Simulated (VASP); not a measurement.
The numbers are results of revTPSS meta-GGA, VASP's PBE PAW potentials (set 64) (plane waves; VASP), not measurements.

A VASP calculation is set up with these files.

POSCAR:
```
BaTiO3
1
    3.9837729775    -0.0000000000     0.0000000000
    0.0000000000     3.9837729775    -0.0000000000
    0.0000000000    -0.0000000000     3.9837729775
Ba Ti O
1 1 3
Direct
  0.0000000000   0.0000000000   0.0000000000
  0.5000000000   0.5000000000   0.5000000000
  0.5000000000   0.0000000000   0.5000000000
  0.0000000000   0.5000000000   0.5000000000
  0.5000000000   0.5000000000   0.0000000000
```

**KPOINTS**
```
Automatic mesh
0
Gamma
5 5 5
0 0 0
```

INCAR:
```
SYSTEM=BaTiO3
PREC=Accurate; ENCUT=520; LREAL=.False.
LASPH=.True.
EDIFF=1E-6; NELM=100; ALGO=Normal
LMAXMIX=4; LMIXTAU=.True.
ISMEAR=0; SIGMA=0.05
METAGGA=RTPSS
IBRION=2; NSW=60; ISIF=3
EDIFFG=-0.02
LWAVE=.False.; LCHARG=.False.
```

POTCAR, in this order: Ba_sv Ti_sv O (PBE.64 set). Program: vasp_std.

Energy and stress use the plane-wave basis of the starting cell.

Problem. Predict the energy per atom (σ→0), volume per atom.

Solution. 
```json
{
 "energy per atom (σ→0)": "-4.419 eV/atom",
 "volume_per_atom": "12.95 Å^3/atom"
}
```

OSZICAR:
```
...
DAV:   7    -0.220992135619E+02   -0.28093E-02   -0.44187E-02   664   0.156E+00    0.845E-01
DAV:   8    -0.220950025096E+02    0.42111E-02   -0.28687E-03   712   0.446E-01    0.499E-01
DAV:   9    -0.220943310624E+02    0.67145E-03   -0.86586E-04   528   0.268E-01    0.284E-01
DAV:  10    -0.220936755868E+02    0.65548E-03   -0.10292E-03   712   0.152E-01    0.917E-02
DAV:  11    -0.220936535727E+02    0.22014E-04   -0.13860E-04   648   0.898E-02    0.743E-03
DAV:  12    -0.220936573785E+02   -0.38058E-05   -0.11087E-05   616   0.202E-02    0.298E-03
DAV:  13    -0.220936575650E+02   -0.18653E-06   -0.19558E-06   384   0.153E-02
   3 F= -.22093658E+02 E0= -.22093658E+02  d E =-.205101E-01
```

The compound is BaTiO3 in the cubic perovskite structure, the ideal cubic form; the compound distorts at low or room temperature. This run relaxes it. Symmetry was kept, so distortions that lower it aren't found.
